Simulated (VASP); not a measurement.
These are PBE GGA with D3 dispersion (zero damping), VASP's PBE PAW potentials (set 64) (plane waves; VASP) values and carry that method's errors.

A VASP calculation is set up with these files.

### INCAR
```
ISIF  =  2   # forces and stress, cell fixed
GGA  =  PE   # PBE
EDIFF  =  1E-7
ISMEAR  =  1
LREAL  =  .FALSE.
LCHARG  =  .FALSE.
PREC  =  Accurate
LWAVE  =  .FALSE.
NELM  =  100   # most electronic steps
ALGO  =  Normal   # blocked Davidson
LMAXMIX  =  6
LASPH  =  .TRUE.   # aspherical one-centre terms
SIGMA  =  0.1
SYSTEM  =  HgTe
IVDW  =  11
ENCUT  =  520   # plane-wave cut-off (eV)
```

KPOINTS:
```
Automatic mesh
0
Gamma
10 10 10
0 0 0
```

POSCAR:
```
HgTe
1
    0.0000000000     3.3077876225     3.3077876225
    3.3077876225     0.0000000000     3.3077876225
    3.3077876225     3.3077876225     0.0000000000
Hg Te
1 1
Direct
  0.0000000000   0.0000000000   0.0000000000
  0.2500000000   0.2500000000   0.2500000000
```

POTCAR, in this order: Hg Te (PBE.64 set). Program: vasp_std.

The resulting files:

### OUTCAR
```
 ion  position               nearest neighbor table
   1  0.000  0.000  0.000-   2 2.86   2 2.86   2 2.86   2 2.86
   2  0.250  0.250  0.250-   1 2.86   1 2.86   1 2.86   1 2.86
  LATTYP: Found a face centered cubic cell.
 ALAT       =     6.6155752450
 Subroutine PRICEL returns:
 Original cell was already a primitive cell.
 Subroutine GETGRP returns: Found 24 space group operations
The static configuration has the point symmetry T_d .
The dynamic configuration has the point symmetry T_d .
 Subroutine INISYM returns: Found 24 space group operations
 Subroutine IBZKPT returns following result:
 Found     47 irreducible k-points:

 Following reciprocal coordinates:
            Coordinates               Weight
  0.000000  0.000000  0.000000      1.000000
  0.100000  0.000000  0.000000      8.000000
  0.200000  0.000000  0.000000      8.000000
  0.300000  0.000000  0.000000      8.000000
  0.400000  0.000000  0.000000      8.000000
  0.500000  0.000000  0.000000      4.000000
  0.100000  0.100000  0.000000      6.000000
  0.200000  0.100000  0.000000     24.000000
  0.300000  0.100000  0.000000     24.000000
  0.400000  0.100000  0.000000     24.000000
  0.500000  0.100000  0.000000     24.000000
 -0.400000  0.100000  0.000000     24.000000
 -0.300000  0.100000  0.000000     24.000000
 -0.200000  0.100000  0.000000     24.000000
 -0.100000  0.100000  0.000000     12.000000
  0.200000  0.200000  0.000000      6.000000
  0.300000  0.200000  0.000000     24.000000
  0.400000  0.200000  0.000000     24.000000
  0.500000  0.200000  0.000000     24.000000
 -0.400000  0.200000  0.000000     24.000000
 -0.300000  0.200000  0.000000     24.000000
 -0.200000  0.200000  0.000000     12.000000
  0.300000  0.300000  0.000000      6.000000
  0.400000  0.300000  0.000000     24.000000
...
```

OSZICAR:
```
       N       E                     dE             d eps       ncg     rms          rms(c)
DAV:   1     0.108695085250E+03    0.10870E+03   -0.80704E+03  1222   0.119E+03
DAV:   2     0.707454302872E+00   -0.10799E+03   -0.10218E+03  1342   0.265E+02
DAV:   3    -0.380656015976E+01   -0.45140E+01   -0.44922E+01  1452   0.566E+01
DAV:   4    -0.385112532807E+01   -0.44565E-01   -0.44552E-01  1687   0.521E+00
DAV:   5    -0.385132699184E+01   -0.20166E-03   -0.20166E-03  1487   0.308E-01    0.681E+00
DAV:   6    -0.365477202828E+01    0.19655E+00   -0.48462E-01  1407   0.988E+00    0.549E+00
DAV:   7    -0.364918621666E+01    0.55858E-02   -0.10075E-01  1387   0.245E+00    0.211E+00
DAV:   8    -0.364862652059E+01    0.55970E-03   -0.98076E-03  1247   0.132E+00    0.552E-01
DAV:   9    -0.364866694355E+01   -0.40423E-04   -0.82019E-04  1477   0.351E-01    0.116E-01
DAV:  10    -0.364869846488E+01   -0.31521E-04   -0.93378E-05  1362   0.964E-02    0.515E-02
DAV:  11    -0.364871342772E+01   -0.14963E-04   -0.33354E-05  1312   0.480E-02    0.274E-02
DAV:  12    -0.364871219782E+01    0.12299E-05   -0.41635E-06  1442   0.171E-02    0.157E-02
DAV:  13    -0.364871217174E+01    0.26076E-07   -0.33978E-07  1357   0.411E-03
   1 F= -.42021920E+01 E0= -.42022608E+01  d E =0.206391E-03
```

### OUTCAR
```
------------------------ aborting loop because EDIFF is reached ----------------------------------------
 Edisp (eV)   -0.55348
  FORCE on cell =-STRESS in cart. coord.  units (eV):
  Direction    XX          YY          ZZ          XY          YZ          ZX
  --------------------------------------------------------------------------------------
  Total      -0.50023    -0.50023    -0.50023     0.00000     0.00000     0.00000
  in kB     -11.07238   -11.07238   -11.07238     0.00000     0.00000     0.00000
  external pressure =      -11.07 kB  Pullay stress =        0.00 kB
  volume of cell :       72.38
      direct lattice vectors                 reciprocal lattice vectors
     0.000000000  3.307787622  3.307787622    -0.151158435  0.151158435  0.151158435
     3.307787622  0.000000000  3.307787622     0.151158435 -0.151158435  0.151158435
     3.307787622  3.307787622  0.000000000     0.151158435  0.151158435 -0.151158435
 POSITION                                       TOTAL-FORCE (eV/Angst)
 -----------------------------------------------------------------------------------
      0.00000      0.00000      0.00000        -0.000000     -0.000000     -0.000000
      1.65389      1.65389      1.65389         0.000000      0.000000      0.000000
 -----------------------------------------------------------------------------------
    total drift:                               -0.000000     -0.000000     -0.000000
  FREE ENERGIE OF THE ION-ELECTRON SYSTEM (eV)
  ---------------------------------------------------
  free  energy   TOTEN  =        -4.2021919887 eV

  energy  without entropy=       -4.2023983799  energy(sigma->0) =       -4.20226079
```
(Selected blocks of OUTCAR.)

### OUTCAR
```
 val. band max:        2.2893357633   @ k =   0.1000   0.0000   0.0000

 cond. band min:       2.3879809310   @ k =   0.0000   0.0000   0.0000


 Fermi energy:         2.3813970636

 k-point     1 :       0.0000    0.0000    0.0000
  band No.  band energies     occupation
      1      -9.1258      2.00000
      2      -4.5834      2.00000
      3      -4.5834      2.00000
      4      -4.5834      2.00000
      5      -4.1340      2.00000
      6      -4.1340      2.00000
      7       1.4998      2.00000
      8       2.3880      0.88883
      9       2.3880      0.88883
     10       2.3880      0.88883
     11       6.7370      0.00000
     12       6.7370      0.00000
     13       6.7370      0.00000

 k-point     2 :       0.1000    0.0000    0.0000
  band No.  band energies     occupation
      1      -9.0826      2.00000
      2      -4.5715      2.00000
      3      -4.5715      2.00000
      4      -4.5650      2.00000
      5      -4.1351      2.00000
      6      -4.1351      2.00000
      7       0.8004      2.00000
      8       2.2893      2.02961
      9       2.2893      2.02961
     10       2.8481     -0.00000
     11       6.6275      0.00000
     12       6.8759      0.00000
     13       6.8759      0.00000

 k-point     3 :       0.2000    0.0000    0.0000
  band No.  band energies     occupation
      1      -8.9664      2.00000
      2      -4.5415      2.00000
      3      -4.5415      2.00000
      4      -4.4946      2.00000
      5      -4.1359      2.00000
      6      -4.1359      2.00000
      7      -0.2804      2.00000
      8       2.0533      2.00004
      9       2.0533      2.00004
     10       3.1867     -0.00000
     11       6.8871      0.00000
     12       7.1777      0.00000
     13       7.1777      0.00000

 k-point     4 :       0.3000    0.0000    0.0000
  band No.  band energies     occupation
      1      -8.8156      2.00000
      2      -4.5083      2.00000
      3      -4.5083      2.00000
...
```

Unless said otherwise, spin-orbit coupling is left out, though it shifts the bands of the heavy elements here.

The compound is HgTe in the zinc blende structure. This cell is one point of a volume scan, at 1.03 of the reference volume. It has no band gap here: the threefold level at Γ is partly filled, and the distance between the printed band edges only reflects the spacing of the k-mesh.
